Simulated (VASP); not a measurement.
# Si (a cell with a defect) in VASP: single point with PBEsol

Aim: the single point of Si (a cell with a defect) with PBEsol.

Everything below comes from runs of VASP 6.6.1. Logs are shortened: lines on timing, memory, paths and dates and some standing lists are left out, and cuts for length are marked.

### 1 The cell of the first run

The cell holds a defect, 63 atoms: a = 10.860 Å, b = 10.860 Å, c = 10.860 Å, α = 90.00°, β = 90.00°, γ = 90.00°.

### 2 Single point, PBEsol

File INCAR:

```
ALGO = Normal
EDIFF = 1E-6
ENCUT = 520
GGA = PS
ISIF = 2
ISMEAR = -1
LASPH = True
LCHARG = False
LREAL = Auto
LWAVE = False
NBANDS = 163
NELM = 100
PREC = Accurate
SIGMA = 0.02
```

File KPOINTS:

```
k-points
0
Gamma
  1 1 1
```

File POSCAR:

```
Si
1.0
   10.8600000000      0.0000000000      0.0000000000
    0.0000000000     10.8600000000      0.0000000000
    0.0000000000      0.0000000000     10.8600000000
Si
63
Direct
    0.4992000921     -0.0007999079     -0.0003235727
    0.6250000000      0.1250000000      0.1250000000
    0.7507999079      0.2507999079     -0.0003235727
    0.8769937385      0.3769937385      0.1262724678
    0.7507999079     -0.0007999079      0.2503235727
    0.8751852670      0.1248013812      0.3748147330
    0.0003570902      0.0003041436      0.0003570902
    0.1250000000      0.1250000000      0.1250000000
    0.2496429098      0.2496958564      0.0003570902
    0.3730062615      0.3769937385      0.1237275322
    0.5003041436      0.5003570902      0.0003570902
    0.6250000000      0.6250000000      0.1250000000
    0.7496958564      0.7496429098      0.0003570902
    0.8769937385      0.8730062615      0.1237275322
    0.2496429098      0.0003041436      0.2496429098
    0.3748147330      0.1251986188      0.3748147330
    0.4992000921      0.2507999079      0.2503235727
    0.6248013812      0.3751852670      0.3748147330
    0.7496958564      0.5003570902      0.2496429098
    0.8769937385      0.6237275322      0.3730062615
    0.5001927256      0.0001927256      0.5001927256
    0.6250000000      0.1250000000      0.6250000000
    0.7498072744      0.2498072744      0.5001927256
    0.8751852670      0.3751852670      0.6251986188
    0.7498072744      0.0001927256      0.7498072744
    0.8751852670      0.1251986188      0.8751852670
    0.0029878453      0.5029878453      0.0029878453
    0.2470121547      0.7470121547      0.0029878453
    0.3730062615      0.8730062615      0.1262724678
    0.0003570902      0.2496958564      0.2496429098
    0.1237275322      0.3769937385      0.3730062615
    0.2470121547      0.5029878453      0.2470121547
    0.3730062615      0.6262724678      0.3730062615
    0.5003041436      0.7496429098      0.2496429098
    0.6251986188      0.8748147330      0.3748147330
   -0.0003235727     -0.0007999079      0.4992000921
    0.1250000000      0.1250000000      0.6250000000
    0.2503235727      0.2507999079      0.4992000921
    0.3748147330      0.3751852670      0.6248013812
    0.4992000921      0.4996764273      0.4992000921
    0.6250000000      0.6250000000      0.6250000000
    0.7507999079      0.7503235727      0.4992000921
    0.8751852670      0.8748147330      0.6248013812
    0.2503235727     -0.0007999079      0.7507999079
    0.3748147330      0.1248013812      0.8751852670
    0.5001927256      0.2498072744      0.7498072744
    0.6251986188      0.3751852670      0.8751852670
    0.7507999079      0.4996764273      0.7507999079
    0.8769937385      0.6262724678      0.8769937385
    0.0029878453      0.7470121547      0.2470121547
    0.1262724678      0.8730062615      0.3730062615
    0.0003570902      0.5003570902      0.5003041436
    0.1250000000      0.6250000000      0.6250000000
    0.2496429098      0.7496429098      0.5003041436
    0.3748147330      0.8748147330      0.6251986188
   -0.0003235727      0.2507999079      0.7507999079
    0.1262724678      0.3769937385      0.8769937385
    0.2496429098      0.5003570902      0.7496958564
    0.3730062615      0.6237275322      0.8769937385
    0.4992000921      0.7503235727      0.7507999079
    0.6248013812      0.8748147330      0.8751852670
    0.0003570902      0.7496429098      0.7496958564
    0.1237275322      0.8730062615      0.8769937385
```

Potentials or basis: VASP PAW PBE potentials, release 64 (Si).

Launch:

```sh
> cat potpaw_PBE.64/Si/POTCAR > POTCAR
> mpirun -np 1 vasp_gam > vasp.out
```

OUTCAR:

```text
EDIFF = 1E-6
   ENCUT = 520
   GGA = PS
   ISIF = 2
   ISMEAR = -1
   LASPH = True
   LREAL = Auto
   NELM = 100
   PREC = Accurate

 ion  position               nearest neighbor table
   1  0.499  0.999  1.000-  45 2.35  61 2.35   2 2.36  29 2.38
   2  0.625  0.125  0.125-   1 2.36   3 2.36   5 2.36  17 2.36
   3  0.751  0.251  1.000-  26 2.35  47 2.35   2 2.36   4 2.38
   4  0.877  0.377  0.126-  19 2.35  30 2.35  27 2.35   3 2.38
   5  0.751  0.999  0.250-   6 2.35  35 2.35   2 2.36  14 2.38
   6  0.875  0.125  0.375-   5 2.35  36 2.35  30 2.35  23 2.36
[... 43 lines left out ...]
  50  0.003  0.747  0.247-  14 2.35  20 2.35  51 2.35
  51  0.126  0.873  0.373-  15 2.35  54 2.35  50 2.35  36 2.38
  52  0.000  0.500  0.500-  53 2.34  31 2.35  20 2.35  24 2.35
  53  0.125  0.625  0.625-  52 2.34  54 2.34  58 2.34  62 2.34
  54  0.250  0.750  0.500-  53 2.34  51 2.35  33 2.35  55 2.35
  55  0.375  0.875  0.625-  44 2.35  60 2.35  54 2.35  21 2.36
  56  1.000  0.251  0.751-  24 2.35  26 2.35  37 2.36  57 2.38
  57  0.126  0.377  0.877-   9 2.35  58 2.35  27 2.35  56 2.38
  58  0.250  0.500  0.750-  53 2.34  57 2.35  59 2.35  39 2.35
  59  0.373  0.624  0.877-  11 2.35  58 2.35  28 2.35  60 2.38
  60  0.499  0.750  0.751-  55 2.35  61 2.35  41 2.36  59 2.38
  61  0.625  0.875  0.875-   1 2.35  60 2.35  13 2.35  25 2.36
  62  0.000  0.750  0.750-  53 2.34  49 2.35  63 2.35  43 2.35
  63  0.124  0.873  0.877-   7 2.35  62 2.35  28 2.35  44 2.38

  LATTYP: Found a simple cubic cell.
 ALAT       =    10.8600000000

  Lattice vectors:

 A1 = (  10.8600000000,   0.0000000000,   0.0000000000)
 A2 = (   0.0000000000,  10.8600000000,   0.0000000000)
 A3 = (   0.0000000000,   0.0000000000,  10.8600000000)

Analysis of symmetry for initial positions (statically):
=====================================================================
 Subroutine PRICEL returns:
 Original cell was already a primitive cell.

 Routine SETGRP: Setting up the symmetry group for a
 simple cubic supercell.

 Subroutine GETGRP returns: Found 24 space group operations
 (whereof  2 operations were pure point group operations)
 out of a pool of 48 trial point group operations.

The static configuration has the point symmetry C_1h.
 The point group associated with its full space group is T_d .

Analysis of symmetry for dynamics (positions and initial velocities):
=====================================================================
 Subroutine PRICEL returns:
 Original cell was already a primitive cell.

 Routine SETGRP: Setting up the symmetry group for a
 simple cubic supercell.

 Subroutine GETGRP returns: Found 24 space group operations
[... 208 lines left out ...]
   ISIF   =      2    stress and relaxation
   ISYM   =      2    0-nonsym 1-usesym 2-fastsym
   POTIM  = 0.5000    time-step for ionic-motion
   TEBEG  =    0.0;   TEEND  =   0.0 temperature during run
   PSTRESS=    0.0 pullay stress
   NELECT =     252.0000    total number of electrons
   NUPDOWN=      -1.0000    fix difference up-down
   EMIN   =  10.00;   EMAX   =-10.00  energy-range for DOS
   EFERMI =   0.00;   METHOD = LEGACY
   ISMEAR =    -1;   SIGMA  =   0.02  broadening in eV -4-tet -1-fermi 0-gaus
   EFERMI_NEDOS =   21; number of points for ismear=-14 and -15
   IALGO  =     38    algorithm
   IMIX   =      4    mixing-type and parameters
     AMIX     =   0.40;   BMIX     =  1.00
     AMIX_MAG =   1.60;   BMIX_MAG =  1.00
  volume/ion in A,a.u.               =      20.33       137.20
  Fermi-wavevector in a.u.,A,eV,Ry     =   0.952164  1.799329 12.335269  0.906617
  Thomas-Fermi vector in A             =   2.080702
   LORBIT       =      0    0 simple, 1 ext, 2 COOP (PROOUT), +10 PAW based schemes
   GGA     = PS    functional components
   LHFCALC =     F    Hartree Fock is set to
   AEXX    =    0.0000 exact exchange contribution
   IVDW    =     0    specifies the selected vdW correction
   LEPSILON=     F    determine dielectric tensor
   LRPA    =     F    only Hartree local field effects (RPA)
 non-spin polarized calculation
  energy-cutoff  :      520.00
  volume of cell :     1280.82
 maximum number of plane-waves:     17229
 NGX is ok and might be reduce to    84
   NGX = 41   NGY = 41   NGZ = 41

 number of electron     251.9999984 magnetization

 Free energy of the ion-electron system (eV)
  ---------------------------------------------------
  ext. energy  EPLUGINS =         0.00000000
  ---------------------------------------------------
  free energy    TOTEN  =      -352.03417801 eV

  energy without entropy =     -351.95341646  energy(sigma->0) =     -351.99379724

 E-fermi :   6.2000     XC(G=0):  -9.4850

 val. band max:        5.3643488985   @ k =   0.0000   0.0000   0.0000
 cond. band min:       6.2144794960   @ k =   0.0000   0.0000   0.0000
 fundamental gap:      0.8501305975
 Fermi energy:         6.1999674130

 k-point     1 :       0.0000    0.0000    0.0000
  band No.  band energies     occupation
      1      -6.2855      2.00000
      2      -5.2325      2.00000
      3      -5.2325      2.00000
      4      -5.2233      2.00000
      5      -5.2233      2.00000
      6      -5.2233      2.00000
[... 130 lines left out ...]
    137       6.7711      0.00000
    138       6.8425      0.00000
 [bands above 138 left out]

------------------------ aborting loop because EDIFF is reached ----------------------------------------

  FORCE on cell =-STRESS in cart. coord.  units (eV):
  Direction    XX          YY          ZZ          XY          YZ          ZX
  --------------------------------------------------------------------------------------
  -------------------------------------------------------------------------------------
  Total        2.2411792      2.2411792      2.2411792     -0.0000000      0.0000000     -0.0000000
  in kB        2.8034815      2.8034815      2.8034815     -0.0000000      0.0000000     -0.0000000
  external PRESSURE =       2.8034815 kB  Pullay stress =       0.0000000 kB

 VOLUME and BASIS-vectors are now :
 -----------------------------------------------------------------------------
  energy-cutoff  :      520.00
  volume of cell :     1280.82
      direct lattice vectors                 reciprocal lattice vectors
    10.860000000  0.000000000  0.000000000     0.092081031  0.000000000  0.000000000
     0.000000000 10.860000000  0.000000000     0.000000000  0.092081031  0.000000000
     0.000000000  0.000000000 10.860000000     0.000000000  0.000000000  0.092081031

 POSITION                                       TOTAL-FORCE (eV/Angst)
 -----------------------------------------------------------------------------------
      5.42131     10.85131     10.85649         0.003741      0.003741     -0.005142
      6.78750      1.35750      1.35750         0.000000      0.000000      0.000000
      8.15369      2.72369     10.85649        -0.003741     -0.003741     -0.005142
      9.52415      4.09415      1.37132        -0.010224     -0.010224      0.002239
      8.15369     10.85131      2.71851        -0.003741      0.003741      0.005142
      9.50451      1.35534      4.07049        -0.001553     -0.000277      0.001553
[... 55 lines left out ...]
      0.00388      8.14112      8.14170        -0.001973      0.001973      0.001684
      1.34368      9.48085      9.52415        -0.002239      0.010224     -0.010224
 -----------------------------------------------------------------------------------
    total drift:                                0.000000      0.000000      0.000000

  FREE ENERGIE OF THE ION-ELECTRON SYSTEM (eV)
  ---------------------------------------------------
  free  energy   TOTEN  =      -352.0341780135 eV

  energy  without entropy=     -351.9534164587  energy(sigma->0) =     -351.99379724
```

Run time: 9.4 min. Hardware: 1 thread of Intel Xeon 8259CL, shared host; peak memory 0.99 GiB.

Results:

```
Free energy            : -352.0342 eV
Pressure               : 0.3 GPa
Largest force          : 0.046 eV/Å
Band gap on the k mesh : zero (filled and empty bands touch)
```

Forces in eV/Å, atoms in the order of the input:
```
Si   0.004  0.004 -0.005
Si   0.000  0.000  0.000
Si  -0.004 -0.004 -0.005
Si  -0.010 -0.010  0.002
Si  -0.004  0.004  0.005
Si  -0.002  0.000  0.002
Si  -0.002 -0.002 -0.002
Si   0.000  0.000  0.000
Si   0.002  0.002 -0.002
Si   0.010 -0.010 -0.002
Si  -0.002 -0.002 -0.002
Si   0.000  0.000  0.000
Si   0.002  0.002 -0.002
Si  -0.010  0.010 -0.002
Si   0.002 -0.002  0.002
Si   0.002  0.000  0.002
Si   0.004 -0.004  0.005
Si   0.000 -0.002  0.002
Si   0.002 -0.002  0.002
Si  -0.010 -0.002  0.010
Si   0.002  0.002  0.002
Si   0.000  0.000  0.000
Si  -0.002 -0.002  0.002
Si  -0.002 -0.002  0.000
Si  -0.002  0.002 -0.002
Si  -0.002  0.000 -0.002
Si   0.026  0.026  0.026
Si  -0.026 -0.026  0.026
Si   0.010  0.010  0.002
Si  -0.002  0.002  0.002
Si  -0.002 -0.010  0.010
Si  -0.026  0.026 -0.026
Si   0.010  0.002  0.010
Si  -0.002  0.002  0.002
Si   0.000  0.002  0.002
Si  -0.005  0.004  0.004
Si   0.000  0.000  0.000
Si   0.005 -0.004  0.004
Si   0.002 -0.002  0.000
Si   0.004 -0.005  0.004
Si   0.000  0.000  0.000
Si  -0.004  0.005  0.004
Si  -0.002  0.002  0.000
Si   0.005  0.004 -0.004
Si   0.002  0.000 -0.002
Si   0.002 -0.002 -0.002
Si   0.000 -0.002 -0.002
Si  -0.004 -0.005 -0.004
Si  -0.010  0.002 -0.010
Si   0.026 -0.026 -0.026
Si   0.002  0.010  0.010
Si  -0.002 -0.002 -0.002
Si   0.000  0.000  0.000
Si   0.002  0.002 -0.002
Si   0.002  0.002  0.000
Si  -0.005 -0.004 -0.004
Si   0.002 -0.010 -0.010
Si   0.002 -0.002  0.002
Si   0.010 -0.002 -0.010
Si   0.004  0.005 -0.004
Si   0.000  0.002 -0.002
Si  -0.002  0.002  0.002
Si  -0.002  0.010 -0.010
```

Levels at points of the mesh, in eV from the Fermi level:
```csv
k point,band 122,band 123,band 124,band 125,band 126,band 127,band 128,band 129
"(0.00, 0.00, 0.00)",-1.72,-0.84,-0.84,-0.84,0.01,0.01,0.01,0.09
```

Caveat: the k points lie up to 0.58 Å⁻¹ apart; the PAW data sets were made with another functional, which shifts forces and pressure a little.

The gap in the log of VASP goes by the Fermi energy; the results here count the filled bands.